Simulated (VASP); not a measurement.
Level of theory: PBE GGA, VASP's PBE PAW potentials (set 64) (plane waves; VASP 6.6.1).

VASP ran on this input.

INCAR:
```
SYSTEM = InSb
PREC = Accurate; ENCUT = 520; LREAL = F
LASPH = T
EDIFF = 1E-6; NELM = 100; ALGO = Normal
LMAXMIX = 4
ISMEAR = 0; SIGMA = 0.05
GGA = PE
LWAVE = F; LCHARG = T
```

### KPOINTS
```
Automatic mesh
0
Gamma
6 6 6
0 0 0
```

File POSCAR:
```
InSb
1
    0.0000000000     3.3166614389     3.3166614389
    3.3166614389     0.0000000000     3.3166614389
    3.3166614389     3.3166614389     0.0000000000
In Sb
1 1
Direct
  0.0000000000   1.0000000000   0.0000000000
  0.2500000000   0.2500000000   0.2500000000
```

POTCAR, in this order: In_d Sb (PBE.64 set). Program: vasp_std.

The run wrote:

File OSZICAR:
```
       N       E                     dE             d eps       ncg     rms          rms(c)
DAV:   1     0.110468730602E+03    0.11047E+03   -0.79221E+03   416   0.135E+03
DAV:   2     0.705922639440E+00   -0.10976E+03   -0.10751E+03   436   0.305E+02
DAV:   3    -0.681506590312E+01   -0.75210E+01   -0.74715E+01   551   0.872E+01
DAV:   4    -0.702529346558E+01   -0.21023E+00   -0.21012E+00   487   0.170E+01
DAV:   5    -0.703226642535E+01   -0.69730E-02   -0.69728E-02   605   0.238E+00    0.373E+00
DAV:   6    -0.694081647307E+01    0.91450E-01   -0.18061E-01   564   0.696E+00    0.218E+00
DAV:   7    -0.693040287740E+01    0.10414E-01   -0.69291E-02   555   0.269E+00    0.612E-01
DAV:   8    -0.693164755375E+01   -0.12447E-02   -0.74850E-03   524   0.113E+00    0.232E-01
DAV:   9    -0.693234558654E+01   -0.69803E-03   -0.98648E-04   479   0.301E-01    0.752E-02
DAV:  10    -0.693241773842E+01   -0.72152E-04   -0.62630E-05   507   0.598E-02    0.305E-02
DAV:  11    -0.693246521711E+01   -0.47479E-04   -0.88689E-05   451   0.659E-02    0.202E-02
DAV:  12    -0.693246597340E+01   -0.75629E-06   -0.10420E-06   368   0.824E-03
   1 F= -.69324660E+01 E0= -.69322874E+01  d E =-.357089E-03
```

### OUTCAR
```
------------------------ aborting loop because EDIFF is reached ----------------------------------------
  FORCE on cell =-STRESS in cart. coord.  units (eV):
  Direction    XX          YY          ZZ          XY          YZ          ZX
  --------------------------------------------------------------------------------------
  Total        0.0285947      0.0285947      0.0285947     -0.0000000      0.0000000      0.0000000
  in kB        0.6278609      0.6278609      0.6278609     -0.0000000      0.0000000      0.0000000
  external PRESSURE =       0.6278609 kB  Pullay stress =       0.0000000 kB
  volume of cell :       72.97
      direct lattice vectors                 reciprocal lattice vectors
     0.000000000  3.316661439  3.316661439    -0.150754006  0.150754006  0.150754006
     3.316661439  0.000000000  3.316661439     0.150754006 -0.150754006  0.150754006
     3.316661439  3.316661439  0.000000000     0.150754006  0.150754006 -0.150754006
  FREE ENERGIE OF THE ION-ELECTRON SYSTEM (eV)
  ---------------------------------------------------
  free  energy   TOTEN  =        -6.9324659734 eV

  energy  without entropy=       -6.9321088847  energy(sigma->0) =       -6.93228743
```
(Selected blocks of OUTCAR.)

File OUTCAR:
```
 val. band max:        4.3944665785   @ k =   0.0000   0.0000   0.0000

 cond. band min:       4.8116856150   @ k =   0.5000   0.0000   0.0000


 Fermi energy:         4.4096949082

 k-point     1 :       0.0000    0.0000    0.0000
  band No.  band energies     occupation
      1     -10.0829      2.00000
      2     -10.0829      2.00000
      3     -10.0829      2.00000
      4     -10.0162      2.00000
      5     -10.0162      2.00000
      6      -5.8962      2.00000
      7       3.8061      2.00000
      8       4.3945      1.33334
      9       4.3945      1.33334
     10       4.3945      1.33333
     11       7.3551      0.00000
     12       7.3551      0.00000
     13       7.3551      0.00000

 k-point     2 :       0.1667    0.0000    0.0000
  band No.  band energies     occupation
      1     -10.0916      2.00000
      2     -10.0787      2.00000
      3     -10.0787      2.00000
      4     -10.0163      2.00000
      5     -10.0163      2.00000
      6      -5.6730      2.00000
      7       1.9221      2.00000
      8       4.0979      2.00000
      9       4.0979      2.00000
     10       5.1888      0.00000
     11       7.7699      0.00000
     12       7.7699      0.00000
     13       7.9800      0.00000

 k-point     3 :       0.3333    0.0000    0.0000
  band No.  band energies     occupation
      1     -10.1090      2.00000
      2     -10.0715      2.00000
      3     -10.0715      2.00000
      4     -10.0156      2.00000
      5     -10.0156      2.00000
      6      -5.1038      2.00000
      7      -0.0242      2.00000
      8       3.6635      2.00000
      9       3.6635      2.00000
     10       4.9629      0.00000
     11       8.1709      0.00000
     12       8.1709      0.00000
     13       9.9524      0.00000

 k-point     4 :       0.5000    0.0000    0.0000
  band No.  band energies     occupation
      1     -10.1176      2.00000
      2     -10.0684      2.00000
      3     -10.0684      2.00000
...
```

The printed band edges don't bound a gap: the threefold level at Γ (4.3945 eV) is only partly filled, so PBE gives InSb no gap here, whereas the real crystal is a narrow-gap semiconductor.

Unless said otherwise, spin-orbit coupling is left out, though it shifts the bands of the heavy elements here.

The compound is InSb in the zinc blende structure. It was relaxed first, which changed the volume by +7 %.
